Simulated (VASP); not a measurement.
# LuSe (I4/mmm) in VASP: notebook

LuSe is run at these levels: PBEsol; tasks: single point.

All numbers are computed with VASP 6.6.1; they aren't measurements. Logs are shortened: lines on timing, memory, paths and dates and some standing lists are left out, and cuts for length are marked.

**1. The cell of the first run**

The structure is tetragonal, space group I4/mmm (No. 139). The conventional cell has a = 4.067 Å, b = 4.067 Å, c = 5.309 Å, α = 90.00°, β = 90.00°, γ = 90.00°. Within 3.5 Å of Lu (site symmetry 4/mmm) lie 6 Se at 2.65 to 2.88 Å. Within 3.5 Å of Se (site symmetry 4/mmm) lie 6 Lu at 2.65 to 2.88 Å.

**2. Single point, PBEsol (21.96 Å³/atom)**

Input file INCAR:

```
PREC     = Accurate       # precision mode
ENCUT    = 520            # plane-wave cutoff, eV
EDIFF    = 1E-7           # SCF threshold, eV
ISMEAR   = 0              # smearing method
SIGMA    = 0.15           # smearing width, eV
LREAL    = F              # projectors in reciprocal space
LASPH    = T              # aspherical terms in the spheres
NELM     = 60             # most SCF steps
ALGO     = Normal         # electronic algorithm
ISIF     = 2              # what is computed and relaxed
LWAVE    = F              # write WAVECAR
LCHARG   = F              # write CHGCAR
GGA      = PS             # functional
NBANDS   = 22             # bands
```

Input file KPOINTS:

```
Automatic mesh
0
Gamma
  16 16 16
```

Input file POSCAR:

```
LuSe
1.0
    0.0000000000      2.8760539377      2.6545977845
    2.8760539377      0.0000000000      2.6545977845
    2.8760539377      2.8760539377      0.0000000000
Lu Se
1 1
Direct
    0.5000000000      0.5000000000      0.5000000000
    0.0000000000      0.0000000000      0.0000000000
```

Potentials or basis: VASP PAW PBE potentials, release 64 (Lu, Se).

The run is started by

```console
cat potpaw_PBE.64/Lu/POTCAR potpaw_PBE.64/Se/POTCAR > POTCAR
mpirun -np 1 vasp_std > vasp.out
```

OUTCAR:

```text
PREC = Accurate
   ENCUT = 520
   EDIFF = 1E-7
   ISMEAR = 0
   LREAL = F
   LASPH = T
   NELM = 60
   ISIF = 2
   GGA = PS

 ion  position               nearest neighbor table
   1  0.500  0.500  0.500-   2 2.65   2 2.65   2 2.88   2 2.88   2 2.88   2 2.88
   2  0.000  0.000  0.000-   1 2.65   1 2.65   1 2.88   1 2.88   1 2.88   1 2.88

  LATTYP: Found a body centered tetragonal cell.
 ALAT       =     4.0673544848
 C/A-ratio  =     1.3053191181

  Lattice vectors:

 A1 = (   0.0000000000,  -2.8760539377,  -2.6545977845)
 A2 = (   0.0000000000,   2.8760539377,  -2.6545977845)
 A3 = (   2.8760539377,   0.0000000000,   2.6545977845)

Analysis of symmetry for initial positions (statically):
=====================================================================
 Subroutine PRICEL returns:
 Original cell was already a primitive cell.

 Routine SETGRP: Setting up the symmetry group for a
 body centered tetragonal supercell.

 Subroutine GETGRP returns: Found 16 space group operations
 (whereof 16 operations were pure point group operations)
 out of a pool of 16 trial point group operations.

The static configuration has the point symmetry D_4h.

Analysis of symmetry for dynamics (positions and initial velocities):
=====================================================================
 Subroutine PRICEL returns:
 Original cell was already a primitive cell.

 Routine SETGRP: Setting up the symmetry group for a
 body centered tetragonal supercell.

 Subroutine GETGRP returns: Found 16 space group operations
 (whereof 16 operations were pure point group operations)
 out of a pool of 16 trial point group operations.

The dynamic configuration has the point symmetry D_4h.

 Subroutine INISYM returns: Found 16 space group operations
 (whereof 16 operations are pure point group operations),
 and found     1 'primitive' translations

----------------------------------------------------------------------------------------

                                     Primitive cell

  volume of cell :      43.9160

  direct lattice vectors                    reciprocal lattice vectors
     0.000000000  2.876053938  2.654597784    -0.173849313  0.173849313  0.188352451
     2.876053938  0.000000000  2.654597784     0.173849313 -0.173849313  0.188352451
     2.876053938  2.876053938  0.000000000     0.173849313  0.173849313 -0.188352451

  length of vectors
     3.913895202  3.913895202  4.067354485     0.309715697  0.309715697  0.309715697

  position of ions in fractional coordinates (direct lattice)
     0.500000000  0.500000000  0.500000000
     0.000000000  0.000000000  0.000000000

  ion indices of the primitive-cell ions
   primitive index   ion index
                 1           1
                 2           2

----------------------------------------------------------------------------------------

 KPOINTS: Automatic mesh

Automatic generation of k-mesh.
 Grid dimensions read from file:
 generate k-points for:   16   16   16

 Generating k-lattice:

  Cartesian coordinates                     Fractional coordinates (reciprocal lattice)
    -0.010865582  0.010865582  0.011772028     0.062500000 -0.000000000  0.000000000
     0.010865582 -0.010865582  0.011772028    -0.000000000  0.062500000  0.000000000
     0.010865582  0.010865582 -0.011772028     0.000000000  0.000000000  0.062500000

  Length of vectors
     0.019357231  0.019357231  0.019357231

  Shift w.r.t. Gamma in fractional coordinates (k-lattice)
     0.000000000  0.000000000  0.000000000

 Subroutine IBZKPT returns following result:
 ===========================================

 Found    349 irreducible k-points:

 Following reciprocal coordinates:
            Coordinates               Weight
  0.000000  0.000000  0.000000      1.000000
  0.062500  0.000000  0.000000      8.000000
  0.125000  0.000000  0.000000      8.000000
  0.187500  0.000000  0.000000      8.000000
  0.250000  0.000000  0.000000      8.000000
  0.312500 -0.000000  0.000000      8.000000
[... 16 lines left out ...]
 -0.125000  0.062500  0.000000      8.000000
 -0.062500  0.062500  0.000000      4.000000
 [... further k-points ...]
   k-points           NKPTS =    349   k-points in BZ     NKDIM =    349   number of bands    NBANDS=     22
   number of dos      NEDOS =    301   number of ions     NIONS =      2
   total plane-waves  NPLWV =  27000
   dimension x,y,z NGX =    30 NGY =   30 NGZ =   30
   dimension x,y,z NGXF=    60 NGYF=   60 NGZF=   60
   ions per type =               1   1
   NGX,Y,Z   is equivalent  to a cutoff of  12.74, 12.74, 12.26 a.u.
   NGXF,Y,Z  is equivalent  to a cutoff of  25.49, 25.49, 24.52 a.u.
 SYSTEM =  unknown system
   PREC   = accura    normal or accurate (medium, high low for compatibility)
   ISTART =      0    job   : 0-new  1-cont  2-samecut
   ICHARG =      2    charge: 1-file 2-atom 10-const
   ISPIN  =      1    spin polarized calculation?
   LNONCOLLINEAR =      F non collinear calculations
   LSORBIT =      F    spin-orbit coupling
   LASPH  =      T    aspherical Exc in radial PAW
   ENCUT  =  520.0 eV  38.22 Ry    6.18 a.u.   7.28  7.28  7.56*2*pi/ulx,y,z
   NELM   =     60;   NELMIN=  2; NELMDL= -5     # of ELM steps
   EDIFF  = 0.1E-06   stopping-criterion for ELM
   LREAL  =      F    real-space projection
   EDIFFG = 0.1E-05   stopping-criterion for IOM
   NSW    =      0    number of steps for IOM
   IBRION =     -1    ionic relax: 0-MD 1-quasi-New 2-CG
   NFREE  =      0    steps in history (QN), initial steepest desc. (CG)
   ISIF   =      2    stress and relaxation
   ISYM   =      2    0-nonsym 1-usesym 2-fastsym
   POTIM  = 0.5000    time-step for ionic-motion
   TEBEG  =    0.0;   TEEND  =   0.0 temperature during run
   PSTRESS=    0.0 pullay stress
   NELECT =      31.0000    total number of electrons
   NUPDOWN=      -1.0000    fix difference up-down
   EMIN   =  10.00;   EMAX   =-10.00  energy-range for DOS
   EFERMI =   0.00;   METHOD = LEGACY
   ISMEAR =     0;   SIGMA  =   0.15  broadening in eV -4-tet -1-fermi 0-gaus
   EFERMI_NEDOS =   21; number of points for ismear=-14 and -15
   IALGO  =     38    algorithm
   IMIX   =      4    mixing-type and parameters
     AMIX     =   0.40;   BMIX     =  1.00
     AMIX_MAG =   1.60;   BMIX_MAG =  1.00
  volume/ion in A,a.u.               =      21.96       148.18
  Fermi-wavevector in a.u.,A,eV,Ry     =   1.457654  2.754567 28.909052  2.124755
  Thomas-Fermi vector in A             =   2.574430
   LORBIT       =      0    0 simple, 1 ext, 2 COOP (PROOUT), +10 PAW based schemes
   GGA     = PS    functional components
   LHFCALC =     F    Hartree Fock is set to
   AEXX    =    0.0000 exact exchange contribution
   IVDW    =     0    specifies the selected vdW correction
   LEPSILON=     F    determine dielectric tensor
   LRPA    =     F    only Hartree local field effects (RPA)
 non-spin polarized calculation
 Gauss-broadening in eV      SIGMA  =   0.15
  energy-cutoff  :      520.00
  volume of cell :       43.92
 maximum number of plane-waves:      1202
 NGX is ok and might be reduce to    30
   NGX = 15   NGY = 15   NGZ = 15

 number of electron      30.9999997 magnetization

 Free energy of the ion-electron system (eV)
  ---------------------------------------------------
  ext. energy  EPLUGINS =         0.00000000
  ---------------------------------------------------
  free energy    TOTEN  =       -11.90629154 eV

  energy without entropy =      -11.89594383  energy(sigma->0) =      -11.90111768

 E-fermi :   5.6336     XC(G=0): -11.1711

 val. band max:        5.6315462468   @ k =  -0.1875   0.1875   0.0625
 cond. band min:       5.6393152666   @ k =  -0.1250   0.1250   0.0000
 fundamental gap:      0.0077690198
 Fermi energy:         5.6336489285

 k-point     1 :       0.0000    0.0000    0.0000
  band No.  band energies     occupation
      1     -51.7042      2.00000
      2     -22.3807      2.00000
      3     -22.3737      2.00000
      4     -22.3737      2.00000
      5     -10.1804      2.00000
      6      -0.5919      2.00000
[... 14 lines left out ...]
     21       7.1570      0.00000
     22      12.1782      0.00000

 k-point     2 :       0.0625    0.0000    0.0000
  band No.  band energies     occupation
      1     -51.7040      2.00000
      2     -22.3857      2.00000
      3     -22.3762      2.00000
      4     -22.3747      2.00000
      5     -10.1387      2.00000
      6      -0.5964      2.00000
[... 14 lines left out ...]
     21       7.4120      0.00000
     22      12.3622      0.00000

 k-point     3 :       0.1250    0.0000    0.0000
  band No.  band energies     occupation
      1     -51.7035      2.00000
      2     -22.4057      2.00000
      3     -22.3775      2.00000
      4     -22.3774      2.00000
      5     -10.0176      2.00000
      6      -0.6210      2.00000
[... 14 lines left out ...]
     21       8.0904      0.00000
     22      12.8621      0.00000

 k-point     4 :       0.1875    0.0000    0.0000
  band No.  band energies     occupation
      1     -51.7027      2.00000
      2     -22.4367      2.00000
      3     -22.3818      2.00000
      4     -22.3780      2.00000
      5      -9.8291      2.00000
      6      -0.6804      2.00000
[... 14 lines left out ...]
     21       9.0034      0.00000
     22      13.3669      0.00000

 k-point     5 :       0.2500    0.0000    0.0000
  band No.  band energies     occupation
      1     -51.7018      2.00000
      2     -22.4729      2.00000
      3     -22.3868      2.00000
      4     -22.3784      2.00000
      5      -9.5935      2.00000
      6      -0.8356      2.00000
[... 417 lines left out ...]
 k-point    22 :      -0.1875    0.0625    0.0000
  band No.  band energies     occupation
      1     -51.7024      2.00000
      2     -22.4415      2.00000
      3     -22.3877      2.00000
      4     -22.3813      2.00000
      5      -9.7760      2.00000
      6      -0.7064      2.00000
[... 14 lines left out ...]
     21       8.4960      0.00000
     22      13.2479      0.00000

 k-point    23 :      -0.1250    0.0625    0.0000
  band No.  band energies     occupation
      1     -51.7032      2.00000
      2     -22.4097      2.00000
      3     -22.3870      2.00000
      4     -22.3773      2.00000
      5      -9.9640      2.00000
      6      -0.6326      2.00000
[... 14 lines left out ...]
     21       7.6517      0.00000
     22      13.1470      0.00000

 k-point    24 :      -0.0625    0.0625    0.0000
  band No.  band energies     occupation
      1     -51.7038      2.00000
      2     -22.3872      2.00000
      3     -22.3857      2.00000
      4     -22.3750      2.00000
      5     -10.0892      2.00000
      6      -0.6016      2.00000
[... 14 lines left out ...]
     21       7.2477      0.00000
     22      12.6124      0.00000

 [... further k-points ...]
[... 5 lines left out ...]
  --------------------------------------------------------------------------------------
  -------------------------------------------------------------------------------------
  Total       -1.6732928     -1.6732928      3.2660496      0.0000000      0.0000000      0.0000000
  in kB      -61.0463582    -61.0463582    119.1545376      0.0000000      0.0000000      0.0000000
  external PRESSURE =      -0.9793930 kB  Pullay stress =       0.0000000 kB

 VOLUME and BASIS-vectors are now :
 -----------------------------------------------------------------------------
  energy-cutoff  :      520.00
  volume of cell :       43.92
      direct lattice vectors                 reciprocal lattice vectors
     0.000000000  2.876053938  2.654597784    -0.173849313  0.173849313  0.188352451
     2.876053938  0.000000000  2.654597784     0.173849313 -0.173849313  0.188352451
     2.876053938  2.876053938  0.000000000     0.173849313  0.173849313 -0.188352451

 POSITION                                       TOTAL-FORCE (eV/Angst)
 -----------------------------------------------------------------------------------
      2.87605      2.87605      2.65460         0.000000      0.000000      0.000000
      0.00000      0.00000      0.00000        -0.000000     -0.000000     -0.000000
 -----------------------------------------------------------------------------------
    total drift:                                0.000000     -0.000000      0.000000

  FREE ENERGIE OF THE ION-ELECTRON SYSTEM (eV)
  ---------------------------------------------------
  free  energy   TOTEN  =       -11.9062915351 eV

  energy  without entropy=      -11.8959438275  energy(sigma->0) =      -11.90111768
```

It took 7.6 min on 1 thread of Intel Xeon 8259CL, shared host; peak memory 0.47 GiB.

Results:

- Free energy: -11.9063 eV
- Pressure: -0.1 GPa
- Band gap on the k mesh: zero (an odd number of electrons rules out a gap without spin polarisation)

Caveat: the stress differs along the axes, from -6 to 12 GPa; the PAW data sets were made with another functional, which shifts forces and pressure a little; spin-orbit coupling is left out, which moves the levels of the heavy elements.

**3. Single point, PBEsol (21.39 Å³/atom)**

This run uses another cell than the first one, of 21.39 Å³/atom.

Input file INCAR:

```
PREC = Accurate ; ENCUT = 520
EDIFF = 1E-6 ; ISMEAR = 0
SIGMA = 0.15 ; LREAL = False
LASPH = True ; NELM = 100
ALGO = Normal ; ISIF = 2
LWAVE = False ; LCHARG = True
GGA = PS ; LELF = True
LVHAR = True ; NBANDS = 22
```

KPOINTS is that of step 2.

Input file POSCAR:

```
LuSe
1.0
    0.0000000000      2.7025569994      2.9282205088
    2.7025569994      0.0000000000      2.9282205088
    2.7025569994      2.7025569994      0.0000000000
Lu Se
1 1
Direct
    0.5000000000      0.5000000000      0.5000000000
    0.0000000000      0.0000000000      0.0000000000
```

Potentials or basis: VASP PAW PBE potentials, release 64 (Lu, Se).

The run is started by

```console
cat potpaw_PBE.64/Lu/POTCAR potpaw_PBE.64/Se/POTCAR > POTCAR
mpirun -np 1 vasp_std > vasp.out
```

Wall time 7.3 min (1 thread of Intel Xeon 8259CL, shared host); peak memory 0.46 GiB.

The run converged. Its results:

- Free energy: -11.9229 eV
- Pressure: 2.2 GPa
- Band gap on the k mesh: zero (an odd number of electrons rules out a gap without spin polarisation)

Stress tensor (GPa, compression positive):
```
 7.11  0.00  0.00
 0.00  7.11  0.00
 0.00  0.00 -7.61
```

Levels at points of the mesh, in eV from the Fermi level:
```
           k point  band 13  band 14  band 15  band 16  band 17  band 18  band 19  band 20
(0.00, 0.00, 0.00)    -3.01    -2.81    -2.81    -0.74    -0.37     0.03     0.03     0.91
(0.50, 0.00, 0.00)    -5.98    -5.24    -5.22     1.57     2.64     2.68     2.95     5.23
(0.50, 0.50, 0.00)    -6.00    -3.74    -3.74    -2.46     1.42     1.83     3.82     3.82
(0.50, 0.00, 0.50)    -5.89    -4.17    -4.09    -2.44     1.02     2.20     3.37     4.13
```

Caveat: the stress differs along the axes, from -8 to 7 GPa; the PAW data sets were made with another functional, which shifts forces and pressure a little; spin-orbit coupling is left out, which moves the levels of the heavy elements.

[end of part 1 of 2]

The gap in the log of VASP goes by the Fermi energy; the results here count the filled bands.